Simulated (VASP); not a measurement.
```
CELL_PARAMETERS angstrom
      4.19846     0.00000     0.00000
     -2.09923     3.63597     0.00000
      0.00000     0.00000     5.85162
ATOMIC_POSITIONS crystal
  Ag 0.00000 0.00000 0.00000
  Ag 0.00000 0.00000 0.50000
  S  0.33333 0.66667 0.25000
  S  0.66667 0.33333 0.75000
```

The base run (VASP): PBE GGA, plane waves, VASP's PBE PAW potentials (set 64). Numerical set-up: 400 eV cut-off, 7×7×4 Γ-centred mesh, Gaussian smearing of 0.050 eV, potentials Ag S.

One setting is varied; ΔE counts from the base run. The base run took about 10 core-seconds. The timings are rough (shared machines, no repeats); factors under 2 mean little.

Pressures at a finite cut-off, here 400 eV, hold a Pulay part, which wasn't tested here.

```csv
setting,cost over the base run,electronic steps,ΔE (meV/atom),pressure (GPa)
PREC = Low,within a factor of 2,13,-0.9,-8.54
PREC = Normal,within a factor of 2,13,0.0,-8.58
base run,reference,13,0.0,-8.58
LASPH = .FALSE.,within a factor of 2,13,0.1,-8.58
PREC = Single,within a factor of 2,13,-0.1,-8.55
ADDGRID = .TRUE.,within a factor of 2,13,0.0,-8.58
LREAL = Auto,about 2 times (at the edge of the noise),13,___,-8.58
```

Problem. What belongs in the gap?

Solution. 
- LREAL = Auto, ΔE (meV/atom): -0.3

Left out are runs that failed, have no time on record or changed the cell.

The structure was generated: AgS was put into the NiAs type (P6_3/mmc), which need not be its known phase. The cell was not relaxed at this level.
